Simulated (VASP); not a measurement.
## VO (relaxed from the wurtzite structure, space group P6_3mc): computed properties

Calculation: LDA (Ceperley-Alder, Perdew-Zunger), VASP's LDA PAW potentials (set 64) (plane waves; VASP).

```json
{
 "space_group": "P6_3mc (186)",
 "cell": "a = b = 2.696 Å, c = 6.159 Å, α = β = 90.00°, γ = 120.00°",
 "volume_per_atom": "9.69 Å³/atom",
 "band gap (over mesh and band path)": "none (metal, semimetal or under 0.01 eV)",
 "cell_moment": "0.00 μB",
 "density": "5.74 g/cm³"
}
```

```
VO
1.0
    2.69580     0.00000     0.00000
   -1.34790     2.33463     0.00000
    0.00000     0.00000     6.15864
V O
2 2
Cartesian
  0.00000   1.55642   0.20754
  1.34790   0.77821   3.28686
  0.00000   1.55642   2.10195
  1.34790   0.77821   5.18127
```

The structure was generated: VO was put into the wurtzite type (P6_3mc), which need not be its known phase. It was relaxed first, which changed the volume by -40 %. Symmetry was kept, so distortions that lower it aren't found. The result is a non-magnetic solution, with no moment on any site; antiferromagnetic order, which could change the cell, isn't covered here.
